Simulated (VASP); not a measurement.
Method: PBE GGA, VASP's PBE PAW potentials (set 64) (plane waves; VASP 6.6.1).

A VASP calculation is set up with these files.

### POSCAR
```
Co
8.3162260
  0.1517663180  -0.2559879926   0.0000000000
  0.1517663180   0.2559879926   0.0000000000
  0.0000000000   0.0000000000   0.5000000000
Co
2
direct
  0.3333330000   0.6666670000   0.2500000000
  0.6771300000   0.3437960000   0.7500000000
```

KPOINTS:
```
K-points
0
G
 15 15 8
0 0 0
```

INCAR:
```
LORBIT = 10
LWAVE = F
LASPH = T   ! aspherical one-centre terms
LCHARG = F
LMAXMIX = 4   ! l cut-off of mixed one-centre charges
MAGMOM = 2*1.8
ENCUT = 350
GGA = PE
PREC = Accurate
ISIF = 2   ! forces and stress, cell fixed
EDIFF = 1E-6   ! SCF stop (eV)
SIGMA = 0.1
ALGO = Normal
ISMEAR = 1
ISPIN = 2
NELM = 100
SYSTEM = Co
LREAL = F   ! projection in real space or not
```

POTCAR, in this order: Co (PBE.64 set). Program: vasp_std.

The resulting files:

OSZICAR:
```
       N       E                     dE             d eps       ncg     rms          rms(c)
DAV:   1     0.640768237163E+02    0.64077E+02   -0.64438E+03 34650   0.118E+03
DAV:   2    -0.145086872843E+02   -0.78586E+02   -0.72621E+02 34040   0.227E+02
DAV:   3    -0.161230401712E+02   -0.16144E+01   -0.15755E+01 41131   0.446E+01
DAV:   4    -0.161490254241E+02   -0.25985E-01   -0.25980E-01 48362   0.431E+00
DAV:   5    -0.161491988477E+02   -0.17342E-03   -0.17342E-03 41742   0.328E-01    0.144E+01
DAV:   6    -0.145258123126E+02    0.16234E+01   -0.14101E+01 36343   0.744E+01    0.733E+00
DAV:   7    -0.140863381179E+02    0.43947E+00   -0.19344E+00 37540   0.270E+01    0.381E+00
DAV:   8    -0.140685280648E+02    0.17810E-01   -0.20121E-02 46167   0.162E+00    0.177E+00
DAV:   9    -0.140533201051E+02    0.15208E-01   -0.59550E-03 47381   0.139E+00    0.502E-01
DAV:  10    -0.140531787644E+02    0.14134E-03   -0.17631E-03 45734   0.577E-01    0.353E-02
DAV:  11    -0.140531721872E+02    0.65772E-05   -0.44066E-05 40699   0.789E-02    0.293E-02
DAV:  12    -0.140531689407E+02    0.32465E-05   -0.37582E-06 40124   0.259E-02    0.134E-02
DAV:  13    -0.140531694783E+02   -0.53765E-06   -0.17649E-06 27631   0.197E-02
   1 F= -.14053169E+02 E0= -.14053379E+02  d E =0.627964E-03  mag=     3.3133
```

**OUTCAR**
```
------------------------ aborting loop because EDIFF is reached ----------------------------------------
  FORCE on cell =-STRESS in cart. coord.  units (eV):
  Direction    XX          YY          ZZ          XY          YZ          ZX
  --------------------------------------------------------------------------------------
  Total       -0.8409871     -0.0521317     -1.6328841     -0.0547110      0.0000000      0.0000000
  in kB      -60.3012178     -3.7379927   -117.0825271     -3.9229366      0.0000000      0.0000000
  external PRESSURE =     -60.3739125 kB  Pullay stress =       0.0000000 kB
  volume of cell :       22.34
      direct lattice vectors                 reciprocal lattice vectors
     1.262123000 -2.128854000  0.000000000     0.396157902 -0.234868150  0.000000000
     1.262123000  2.128854000  0.000000000     0.396157902  0.234868150  0.000000000
     0.000000000  0.000000000  4.158113000     0.000000000  0.000000000  0.240493705
 POSITION                                       TOTAL-FORCE (eV/Angst)
 -----------------------------------------------------------------------------------
      1.26212      0.70962      1.03953         0.049473      0.055372      0.000000
      1.28853     -0.70962      3.11858        -0.049473     -0.055372     -0.000000
 -----------------------------------------------------------------------------------
    total drift:                                0.000019     -0.000027     -0.000000
  FREE ENERGIE OF THE ION-ELECTRON SYSTEM (eV)
  ---------------------------------------------------
  free  energy   TOTEN  =       -14.0531694783 eV

  energy  without entropy=      -14.0537974418  energy(sigma->0) =      -14.05337880

 total charge

# of ion       s       p       d       tot
------------------------------------------
    1        0.479   0.498   7.232   8.209
    2        0.479   0.498   7.232   8.209
--------------------------------------------------
tot          0.958   0.996  14.464  16.418

 magnetization (x)

# of ion       s       p       d       tot
------------------------------------------
    1       -0.013  -0.052   1.746   1.681
    2       -0.013  -0.052   1.746   1.681
--------------------------------------------------
tot         -0.027  -0.103   3.491   3.362
```
(Selected blocks of OUTCAR.)

The crystal is ferromagnetic Co in a distorted hcp structure: the cell is strained, so that it is no longer hexagonal, and the atoms are displaced from their ideal sites. The cell was not relaxed at this level, and the large, uneven stress belongs to this strained cell, not to hcp Co at equilibrium. The run is one of a series of settings (ENCUT = 350 against the base run), some of them coarse on purpose.
